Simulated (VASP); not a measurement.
Consider the following.

```
MnSb
1.0
    4.13967     0.00000     0.00000
   -2.06984     3.58506     0.00000
    0.00000     0.00000     5.75169
Mn Sb
2 2
Cartesian
  0.00000   0.00000   0.00000
  0.00000   0.00000   2.87584
  0.00000   2.39004   1.43792
  2.06984   1.19502   4.31377
```
Starting moments (μB, in the order of the record's atoms Mn Mn Sb Sb): 3.8 3.8 -0.2 -0.2.

These are r2SCAN meta-GGA, VASP's PBE PAW potentials (set 64) (plane waves; VASP) values and carry that method's errors. Settings: 400 eV cut-off, 8×8×5 Γ-centred mesh, first-order Methfessel-Paxton smearing of 0.10 eV, potentials Mn_pv Sb.

Unless said otherwise, spin-orbit coupling is left out, though it shifts the bands of the heavy elements here.

What does the run give for the cell moment, energy per atom (σ→0), band gap (on the k-mesh) with the smallest direct gap where there is one?

```yaml
band gap (on the k-mesh): none (metal, semimetal or under 0.01 eV)
cell_moment: 7.28 μB
energy per atom (σ→0): -20499 meV/atom
```

Give the moment on each site (PAW-sphere projection).

```tsv
site	moment (μB)
Mn1	3.78
Mn2	3.78
Sb3	-0.19
Sb4	-0.19
```

Only differences to runs with the same potentials and settings are physical.

The structure was generated: MnSb was put into the NiAs type type (P6_3/mmc), which need not be its known phase. It was relaxed first, which changed the volume by -18 %. The start is the result of an earlier pass.
